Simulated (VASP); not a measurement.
OSZICAR of a VASP run on CSi:

OSZICAR:
```
       N       E                     dE             d eps       ncg     rms          rms(c)
DAV:   1     0.134962982799E+03    0.13496E+03   -0.20354E+04   806   0.123E+03
DAV:   2    -0.885053130582E+02   -0.22347E+03   -0.21222E+03  1063   0.225E+02
DAV:   3    -0.100672151250E+03   -0.12167E+02   -0.12068E+02   988   0.535E+01
DAV:   4    -0.100906620193E+03   -0.23447E+00   -0.23408E+00   997   0.814E+00
DAV:   5    -0.100912257599E+03   -0.56374E-02   -0.56358E-02   961   0.120E+00    0.220E+01
DAV:   6    -0.896425254660E+02    0.11270E+02   -0.38025E+01   946   0.247E+01    0.973E+00
DAV:   7    -0.893573843997E+02    0.28514E+00   -0.31623E+00  1084   0.749E+00    0.423E+00
DAV:   8    -0.893126455722E+02    0.44739E-01   -0.20916E-01   981   0.211E+00    0.122E+00
DAV:   9    -0.893092000375E+02    0.34455E-02   -0.27757E-02   974   0.873E-01    0.198E-01
DAV:  10    -0.893097448454E+02   -0.54481E-03   -0.26933E-03  1005   0.269E-01    0.114E-01
DAV:  11    -0.893099726538E+02   -0.22781E-03   -0.36510E-04   967   0.119E-01    0.335E-02
DAV:  12    -0.893099838955E+02   -0.11242E-04   -0.43588E-05   965   0.372E-02    0.151E-02
DAV:  13    -0.893099857457E+02   -0.18501E-05   -0.83570E-06   641   0.181E-02
   1 F= -.89309986E+02 E0= -.89309985E+02  d E =-.508311E-06
```

Problem. Which electronic solver shows in the log?

Solution. It is blocked Davidson (ALGO = Normal, or the opening steps of other solvers). The INCAR had ALGO = Normal.

Problem. Can the final energy be trusted as converged?

Solution. Self-consistency was reached. It stopped with EDIFF = 1E-5, NELM = 100 (PBE GGA, plane waves, VASP's PBE PAW potentials (set 64)).

The cell is a 12-atom supercell, built from SiC (zinc blende) with its (111) planes slid along <112> and the atoms not relaxed, so the energy is that of a faulted crystal, not of perfect SiC.
